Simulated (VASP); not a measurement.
A convergence study with VASP on Co (hcp): one setting is varied, all else stays as given below, so the limit is that of these other settings.

```yaml
crystal:
  lattice:
    - [1.25500, -2.17372, 0.00000]
    - [1.25500, 2.17372, 0.00000]
    - [0.00000, 0.00000, 4.07000]
  atoms:
    - { symbol: Co, position: [0.33333, 0.66667, 0.25000], spin: 1.8 }
    - { symbol: Co, position: [0.66667, 0.33333, 0.75000], spin: 1.8 }
```

Calculation: PBE GGA, VASP's PBE PAW potentials (set 64) (plane waves; VASP). The tightest run used: 550 eV cut-off, 23×23×12 Monkhorst-Pack mesh, first-order Methfessel-Paxton smearing of 0.10 eV, potentials Co.

The reference is 23×23×12 mesh, which took about 2 core-minutes. The timings are rough (shared machines, no repeats); factors under 2 mean little.

Of the settings 1×1×1 mesh; 2×2×1 mesh; 3×3×2 mesh; 4×4×2 mesh; 5×5×3 mesh; 6×6×3 mesh; 7×7×4 mesh; 8×8×4 mesh; 9×9×5 mesh; 10×10×5 mesh; 11×11×6 mesh; 12×12×6 mesh; 13×13×7 mesh; 14×14×7 mesh; 15×15×8 mesh; 16×16×8 mesh; 17×17×9 mesh; 18×18×9 mesh; 19×19×10 mesh; 20×20×11 mesh; 21×21×11 mesh; 22×22×12 mesh; 23×23×12 mesh, which is the lowest that keeps the difference from the reference in E (eV/atom) within 0.01 from there on, and what does it cost?

8×8×4 mesh; its cost over the reference is about 1/7.
```json
[
 {"setting": "1×1×1 mesh", "difference in E (eV/atom)": "3.2620", "cost over the reference": "about 1/30"},
 {"setting": "2×2×1 mesh", "difference in E (eV/atom)": "0.3803", "cost over the reference": "about 1/20"},
 {"setting": "3×3×2 mesh", "difference in E (eV/atom)": "0.1064", "cost over the reference": "about 1/30"},
 {"setting": "4×4×2 mesh", "difference in E (eV/atom)": "0.0287", "cost over the reference": "about 1/20"},
 {"setting": "5×5×3 mesh", "difference in E (eV/atom)": "0.0219", "cost over the reference": "about 1/20"},
 {"setting": "6×6×3 mesh", "difference in E (eV/atom)": "0.0015", "cost over the reference": "about 1/9"},
 {"setting": "7×7×4 mesh", "difference in E (eV/atom)": "0.0110", "cost over the reference": "about 1/10"},
 {"setting": "8×8×4 mesh", "difference in E (eV/atom)": "0.0013", "cost over the reference": "about 1/7"},
 {"setting": "9×9×5 mesh", "difference in E (eV/atom)": "0.0034", "cost over the reference": "about 1/7"},
 {"setting": "10×10×5 mesh", "difference in E (eV/atom)": "0.0008", "cost over the reference": "about 1/3"},
 {"setting": "11×11×6 mesh", "difference in E (eV/atom)": "0.0040", "cost over the reference": "about 1/5"},
 {"setting": "12×12×6 mesh", "difference in E (eV/atom)": "0.0010", "cost over the reference": "about 1/2"},
 {"setting": "13×13×7 mesh", "difference in E (eV/atom)": "0.0012", "cost over the reference": "about 1/3"},
 {"setting": "14×14×7 mesh", "difference in E (eV/atom)": "0.0002", "cost over the reference": "within a factor of 2"},
 {"setting": "15×15×8 mesh", "difference in E (eV/atom)": "0.0012", "cost over the reference": "about 1/3"},
 {"setting": "16×16×8 mesh", "difference in E (eV/atom)": "0.0001", "cost over the reference": "within a factor of 2"},
 {"setting": "17×17×9 mesh", "difference in E (eV/atom)": "0.0012", "cost over the reference": "within a factor of 2"},
 {"setting": "18×18×9 mesh", "difference in E (eV/atom)": "0.0004", "cost over the reference": "within a factor of 2"},
 {"setting": "19×19×10 mesh", "difference in E (eV/atom)": "0.0001", "cost over the reference": "within a factor of 2"},
 {"setting": "20×20×11 mesh", "difference in E (eV/atom)": "0.0002", "cost over the reference": "about 2 times"},
 {"setting": "21×21×11 mesh", "difference in E (eV/atom)": "0.0006", "cost over the reference": "within a factor of 2"},
 {"setting": "22×22×12 mesh", "difference in E (eV/atom)": "0.0002", "cost over the reference": "about 3 times"},
 {"setting": "23×23×12 mesh", "difference in E (eV/atom)": "0.0000", "cost over the reference": "reference"}
]
```

Left out are rungs that failed or repeat a setting and relaxations that didn't move; long series are thinned to 24 rows.

The compound is Co in the hcp structure. The cell was not relaxed at this level. The spin order is the one that the start imposed; others were not tried in this run.
